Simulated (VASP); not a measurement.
# InGaO2 (Amm2) in VASP: further runs, part 2 of 2

VASP 6.6.1.

### 4 Relaxation of cell and atoms, PBE

This run uses another cell than the first one, of 13.79 Å³/atom, 1.076 times its volume.

Contents of INCAR:

```
  ALGO = Fast
  EDIFF = 1E-4
  EDIFFG = -0.08
  ENCUT = 520
  GGA = PE
  IBRION = 2
  ISIF = 3
  ISMEAR = 0
  LASPH = True
  LCHARG = False
  LREAL = False
  LWAVE = False
  NELM = 60
  NSW = 24
  PREC = Normal
  SIGMA = 0.15
```

Contents of KPOINTS:

```
k-points
0
Gamma
  6 6 6
```

Contents of POSCAR:

```
InGaO2
1.0
    1.5650000000      0.9035531700      6.5000000000
   -1.5650000000      0.9035531700      6.5000000000
    0.0000000000     -1.8071063400      6.5000000000
In Ga O
1 1 2
Direct
    0.5000000000      0.5000000000      0.5000000000
    0.0000000000      0.0000000000      0.0000000000
    0.7150000000      0.7150000000      0.7150000000
    0.2850000000      0.2850000000      0.2850000000
```

Potentials or basis: VASP PAW PBE potentials, release 64 (In_d, Ga_d, O).

The run is started by

```
> cat potpaw_PBE.64/In_d/POTCAR potpaw_PBE.64/Ga_d/POTCAR potpaw_PBE.64/O/POTCAR > POTCAR
> mpirun -np 1 vasp_std > vasp.out
```

OUTCAR:

```text
EDIFF = 1E-4
   EDIFFG = -0.08
   ENCUT = 520
   GGA = PE
   IBRION = 2
   ISIF = 3
   ISMEAR = 0
   LASPH = True
   LREAL = False
   NELM = 60
   NSW = 24
   PREC = Normal

 ion  position               nearest neighbor table
   1  0.500  0.500  0.500-   4 2.93   3 2.93   4 2.93   4 2.93   3 2.93   3 2.93
   2  0.000  0.000  0.000-   3 2.04   4 2.04   3 2.04   3 2.04   4 2.04   4 2.04
   3  0.715  0.715  0.715-   2 2.04   2 2.04   2 2.04   1 2.93   1 2.93   1 2.93
   4  0.285  0.285  0.285-   2 2.04   2 2.04   2 2.04   1 2.93   1 2.93   1 2.93

  LATTYP: Found a trigonal (rhomboedric) cell.
 ALAT       =     6.7465275017
 COS(alpha) =     0.8923787360

  Lattice vectors:

 A1 = (   1.5650000000,   0.9035531700,   6.5000000000)
 A2 = (  -1.5650000000,   0.9035531700,   6.5000000000)
 A3 = (   0.0000000000,  -1.8071063400,   6.5000000000)

Analysis of symmetry for initial positions (statically):
=====================================================================
 Subroutine PRICEL returns:
 Original cell was already a primitive cell.

 Routine SETGRP: Setting up the symmetry group for a
 trigonal (rhombohedral) supercell.

 Subroutine GETGRP returns: Found 12 space group operations
 (whereof 12 operations were pure point group operations)
 out of a pool of 12 trial point group operations.

The static configuration has the point symmetry D_3d.

Analysis of symmetry for dynamics (positions and initial velocities):
=====================================================================
 Subroutine PRICEL returns:
 Original cell was already a primitive cell.

 Routine SETGRP: Setting up the symmetry group for a
 trigonal (rhombohedral) supercell.

 Subroutine GETGRP returns: Found 12 space group operations
 (whereof 12 operations were pure point group operations)
 out of a pool of 12 trial point group operations.

The dynamic configuration has the point symmetry D_3d.

 Subroutine INISYM returns: Found 12 space group operations
 (whereof 12 operations are pure point group operations),
 and found     1 'primitive' translations

----------------------------------------------------------------------------------------

                                     Primitive cell

  volume of cell :      55.1484

  direct lattice vectors                    reciprocal lattice vectors
     1.565000000  0.903553170  6.500000000     0.319488818  0.184456955  0.051282051
    -1.565000000  0.903553170  6.500000000    -0.319488818  0.184456955  0.051282051
     0.000000000 -1.807106340  6.500000000     0.000000000 -0.368913911  0.051282051

  length of vectors
     6.746527502  6.746527502  6.746527501     0.372461168  0.372461168  0.372461169

  position of ions in fractional coordinates (direct lattice)
     0.500000000  0.500000000  0.500000000
     0.000000000  0.000000000  0.000000000
     0.715000000  0.715000000  0.715000000
     0.285000000  0.285000000  0.285000000

  ion indices of the primitive-cell ions
   primitive index   ion index
                 1           1
                 2           2
                 3           3
                 4           4

[... 32 lines left out ...]
  0.166667  0.166667 -0.000000      6.000000
  0.333333  0.166667  0.000000     12.000000
[... 16 lines left out ...]
  0.500000  0.500000  0.166667      6.000000
 -0.333333  0.500000  0.166667     12.000000
 [... further k-points ...]
   k-points           NKPTS =     32   k-points in BZ     NKDIM =     32   number of bands    NBANDS=     23
   number of dos      NEDOS =    301   number of ions     NIONS =      4
   total plane-waves  NPLWV =  64000
   dimension x,y,z NGX =    40 NGY =   40 NGZ =   40
   dimension x,y,z NGXF=    80 NGYF=   80 NGZF=   80
   ions per type =               1   1   2
   NGX,Y,Z   is equivalent  to a cutoff of   9.86,  9.86,  9.86 a.u.
   NGXF,Y,Z  is equivalent  to a cutoff of  19.71, 19.71, 19.71 a.u.
 SYSTEM =  unknown system
   PREC   = normal    normal or accurate (medium, high low for compatibility)
   ISTART =      0    job   : 0-new  1-cont  2-samecut
   ICHARG =      2    charge: 1-file 2-atom 10-const
   ISPIN  =      1    spin polarized calculation?
   LNONCOLLINEAR =      F non collinear calculations
   LSORBIT =      F    spin-orbit coupling
   LASPH  =      T    aspherical Exc in radial PAW
   ENCUT  =  520.0 eV  38.22 Ry    6.18 a.u.  12.54 12.54 12.54*2*pi/ulx,y,z
   NELM   =     60;   NELMIN=  2; NELMDL= -5     # of ELM steps
   EDIFF  = 0.1E-03   stopping-criterion for ELM
   LREAL  =      F    real-space projection
   EDIFFG = -.8E-01   stopping-criterion for IOM
   NSW    =     24    number of steps for IOM
   IBRION =      2    ionic relax: 0-MD 1-quasi-New 2-CG
   NFREE  =      1    steps in history (QN), initial steepest desc. (CG)
   ISIF   =      3    stress and relaxation
   ISYM   =      2    0-nonsym 1-usesym 2-fastsym
   POTIM  = 0.5000    time-step for ionic-motion
   TEBEG  =    0.0;   TEEND  =   0.0 temperature during run
   PSTRESS=    0.0 pullay stress
   NELECT =      38.0000    total number of electrons
   NUPDOWN=      -1.0000    fix difference up-down
   EMIN   =  10.00;   EMAX   =-10.00  energy-range for DOS
   EFERMI =   0.00;   METHOD = LEGACY
   ISMEAR =     0;   SIGMA  =   0.15  broadening in eV -4-tet -1-fermi 0-gaus
   EFERMI_NEDOS =   21; number of points for ismear=-14 and -15
   IALGO  =     68    algorithm
   IMIX   =      4    mixing-type and parameters
     AMIX     =   0.40;   BMIX     =  1.00
     AMIX_MAG =   1.60;   BMIX_MAG =  1.00
  volume/ion in A,a.u.               =      13.79        93.04
  Fermi-wavevector in a.u.,A,eV,Ry     =   1.445967  2.732482 28.447353  2.090821
  Thomas-Fermi vector in A             =   2.564089
   LORBIT       =      0    0 simple, 1 ext, 2 COOP (PROOUT), +10 PAW based schemes
   GGA     = PE    functional components
   LHFCALC =     F    Hartree Fock is set to
   AEXX    =    0.0000 exact exchange contribution
   IVDW    =     0    specifies the selected vdW correction
   LEPSILON=     F    determine dielectric tensor
   LRPA    =     F    only Hartree local field effects (RPA)
 conjugate gradient relaxation of ions
 non-spin polarized calculation
 RMM-DIIS sequential band-by-band and
 Gauss-broadening in eV      SIGMA  =   0.15
  energy-cutoff  :      520.00
  volume of cell :       55.15
 maximum number of plane-waves:      1498
   NGX = 25   NGY = 25   NGZ = 25

--------------------------------------- Ionic step        1  -------------------------------------------

 number of electron      38.0000005 magnetization

 Free energy of the ion-electron system (eV)
  ---------------------------------------------------
  ext. energy  EPLUGINS =         0.00000000
  ---------------------------------------------------
  free energy    TOTEN  =       -20.26279981 eV

  energy without entropy =      -20.25814003  energy(sigma->0) =      -20.26046992

------------------------ aborting loop because EDIFF is reached ----------------------------------------

  FORCE on cell =-STRESS in cart. coord.  units (eV):
  Direction    XX          YY          ZZ          XY          YZ          ZX
  --------------------------------------------------------------------------------------
  -------------------------------------------------------------------------------------
  Total       -1.3749197     -1.3749196      0.5626780      0.0000000      0.0000000      0.0000000
  in kB      -39.9443390    -39.9443389     16.3469920      0.0000000      0.0000000      0.0000000
  external PRESSURE =     -21.1805620 kB  Pullay stress =       0.0000000 kB
[... 215 lines left out ...]
--------------------------------------- Ionic step        7  -------------------------------------------

 number of electron      37.9999991 magnetization

 Free energy of the ion-electron system (eV)
  ---------------------------------------------------
  ext. energy  EPLUGINS =         0.00000000
  ---------------------------------------------------
  free energy    TOTEN  =       -20.43292764 eV

  energy without entropy =      -20.43006193  energy(sigma->0) =      -20.43149479

 E-fermi :   6.5905     XC(G=0): -11.4249

 val. band max:        6.1910511552   @ k =   0.5000  -0.0000   0.0000
 cond. band min:       6.5998380656   @ k =  -0.3333   0.1667   0.1667
 fundamental gap:      0.4087869103
 Fermi energy:         6.5904826080

 k-point     1 :       0.0000    0.0000    0.0000
  band No.  band energies     occupation
      1     -12.6176      2.00000
      2     -10.9406      2.00000
      3      -8.1881      2.00000
      4      -8.0850      2.00000
      5      -8.0850      2.00000
      6      -7.6638      2.00000
[... 613 lines left out ...]
     22      12.4230      0.00000
     23      12.7101      0.00000

 [... further k-points ...]
[... 5 lines left out ...]
  --------------------------------------------------------------------------------------
  -------------------------------------------------------------------------------------
  Total        0.2337741      0.2337741     -0.1387016      0.0000000      0.0000000      0.0000000
  in kB        7.1778213      7.1778213     -4.2587060      0.0000000      0.0000000      0.0000000
  external PRESSURE =       3.3656455 kB  Pullay stress =       0.0000000 kB
[... 19 lines left out ...]
  FREE ENERGIE OF THE ION-ELECTRON SYSTEM (eV)
  ---------------------------------------------------
  free  energy   TOTEN  =       -20.4329276397 eV

  energy  without entropy=      -20.4300619303  energy(sigma->0) =      -20.43149479

 reached required accuracy - stopping structural energy minimisation
```

OSZICAR:

```text
N       E                     dE             d eps       ncg     rms          rms(c)
DAV:   1     0.354517567354E+03    0.35452E+03   -0.20016E+04  1549   0.271E+03
DAV:   2     0.216688566650E+02   -0.33285E+03   -0.32354E+03  1633   0.532E+02
DAV:   3    -0.225664675038E+02   -0.44235E+02   -0.43730E+02  1782   0.180E+02
[... 55 lines left out ...]
DAV:   1    -0.204650155688E+02   -0.33294E-01   -0.78504E-01  1921   0.138E+01    0.117E+00
RMM:   2    -0.204377520063E+02    0.27264E-01   -0.62902E-02  1629   0.299E+00    0.475E-01
RMM:   3    -0.204334388356E+02    0.43132E-02   -0.18458E-02  1767   0.153E+00    0.139E-01
RMM:   4    -0.204329291352E+02    0.50970E-03   -0.25862E-03  1784   0.492E-01    0.494E-02
RMM:   5    -0.204329276397E+02    0.14955E-05   -0.78018E-04  1425   0.282E-01
   7 F= -.20432928E+02 E0= -.20431495E+02  d E =-.289121E-02
```

Run time: 2.8 min. Hardware: 1 thread of Intel Xeon Platinum 8488C (Sapphire Rapids), shared host; peak memory 0.27 GiB.

What came out:

```yaml
Free_energy: -20.4329 eV
Relaxed_volume: 13.05 Å³/atom
Relaxed_cell: a = 6.765 Å, b = 6.765 Å, c = 6.765 Å, α = 25.94°, β = 25.94°, γ = 25.94°
Space_group_after_relaxing_to_0.05_Å: R-3m (No. 166)
Energy_gained_by_relaxing: 42.5 meV/atom
Ionic_steps: 7
Pressure_after_relaxing: 0.3 GPa
Largest_force_after_relaxing: 0.045 eV/Å
Band_gap_on_the_k_mesh: none (metal or under the smearing width)
```

Forces on the atoms (eV/Å):
```
In   0.000  0.000  0.000
Ga   0.000  0.000  0.000
O    0.000  0.000  0.045
O    0.000  0.000 -0.045
```

The path:
| step | energy change (eV) | largest force (eV/Å) | pressure (GPa) | volume (Å³) |
| --- | --- | --- | --- | --- |
| 1 | 0.0000 | 1.2056 | -2.12 | 55.15 |
| 2 | -0.1376 | 0.4956 | -1.44 | 53.70 |
| 3 | -0.1658 | 0.1006 | -1.42 | 52.90 |
| 4 | -0.1672 | 0.0270 | -1.23 | 52.65 |
| 5 | -0.1672 | 0.0223 | -1.34 | 52.70 |
| 6 | -0.1690 | 0.0933 | 0.55 | 51.70 |
| 7 | -0.1701 | 0.0447 | 0.34 | 52.18 |

Final structure:
```
CELL_PARAMETERS angstrom
1.51831 0.87659 6.53438
-1.51831 0.87659 6.53438
0.00000 -1.75319 6.53438
ATOMIC_POSITIONS crystal
In 0.50000 0.50000 0.50000
Ga 0.00000 0.00000 0.00000
O 0.72010 0.72010 0.72010
O 0.27990 0.27990 0.27990
```

Levels at points of the mesh, in eV from the Fermi level:
| k point | band 17 | band 18 | band 19 | band 20 | band 21 | band 22 |
| --- | --- | --- | --- | --- | --- | --- |
| (0.00, 0.00, 0.00) | -1.83 | -1.61 | -1.61 | 3.32 | 3.55 | 7.25 |
| (0.50, 0.00, 0.00) | -3.35 | -1.60 | -0.40 | 0.21 | 3.95 | 6.68 |
| (0.50, 0.50, 0.00) | -2.11 | -1.53 | -1.20 | -0.90 | 5.50 | 5.89 |
| (0.50, 0.50, 0.50) | -1.63 | -1.63 | -0.79 | 0.69 | 5.76 | 6.33 |

Caveat: the k mesh is coarse (spacing up to 0.39 Å⁻¹), so the values aren't converged; the relaxation stopped at a loose force limit of 0.08 eV/Å, so its end isn't a converged minimum.
